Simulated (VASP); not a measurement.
Energy against volume of Ag₂O (cuprite). These are MS2 meta-GGA, VASP's PBE PAW potentials (set 64) (plane waves; VASP 6.6.1) values and carry that method's errors. Settings: 520 eV cut-off, 5×5×5 Γ-centred mesh, Gaussian smearing of 0.050 eV, potentials Ag O.

```
V (Å³/atom)  E (eV/atom)
-----------  -----------
17.051          -2.52317
17.578          -2.52809
18.106          -2.52468
18.633          -2.51428
```

Problem. Fit these four points and predict the energy of the run at 16.524 Å³/atom.

Solution. A cubic in V^(−2/3), the third-order Birch-Murnaghan form, passes through the four points with V0 = 17.61 Å³/atom and B0 = 83 GPa, and gives -2.5083 eV/atom there. The run gave -2.5081 eV/atom, +0.3 meV/atom from the fit; all five points give B0 = 84 GPa.

The compound is Ag2O in the cuprite structure. It was relaxed first.
